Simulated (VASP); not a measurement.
VASP runs on MnO (rock salt, AFM-II order) share one base input (PBE GGA, plane waves, VASP's PBE PAW potentials (set 64)) and change the settings named in each case.

File POSCAR:
```
MnO
1
    4.4400000000     2.2200000000     2.2200000000
    2.2200000000     4.4400000000     2.2200000000
    2.2200000000     2.2200000000     4.4400000000
Mn O
2 2
Direct
  0.0000000000   0.0000000000   0.0000000000
  0.5000000000   0.5000000000   0.5000000000
  0.2500000000   0.2500000000   0.2500000000
  0.7500000000   0.7500000000   0.7500000000
```

**KPOINTS**
```
Automatic mesh
0
Gamma
7 7 7
0 0 0
```

**INCAR**
```
ALGO = Normal
EDIFF = 1E-6
ENCUT = 520
GGA = PE
ISIF = 2
ISMEAR = 0
ISPIN = 2
LASPH = .TRUE.
LCHARG = .FALSE.
LMAXMIX = 4
LORBIT = 10
LREAL = .FALSE.
LWAVE = .FALSE.
MAGMOM = 5.0 -5.0 2*0.0
NELM = 100
PREC = Accurate
SIGMA = 0.05
SYSTEM = MnO
```

POTCAR, in this order: Mn_pv O (PBE.64 set). Program: vasp_std.

```csv
change,E(σ→0) (eV/atom),pressure (GPa)
base run,-8.2774,0.07
POTCAR Mn_pv O_s (PBE.64 set),-8.2782,0.06
POTCAR Mn_sv O (PBE.64 set),-8.3121,___
POTCAR Mn O (PBE.64 set),-8.2742,-0.33
```

### Question
Fill in the missing entries.

### Answer

- POTCAR Mn_sv O (PBE.64 set), pressure (GPa): -2.08

Energies of different potentials or functionals have different zeros.

Left out are runs that ran out of time, are held back, or changed the cell or the kind of run, fixed moments of cells without a moment, rows past the twelfth, gaps on odd meshes, pressures of charged cells and columns that move by less than the noise.

The compound is MnO in the rock salt, AFM-II order structure. The cell was not relaxed at this level. The spin order is the one that the start imposed; others were not tried in this run.
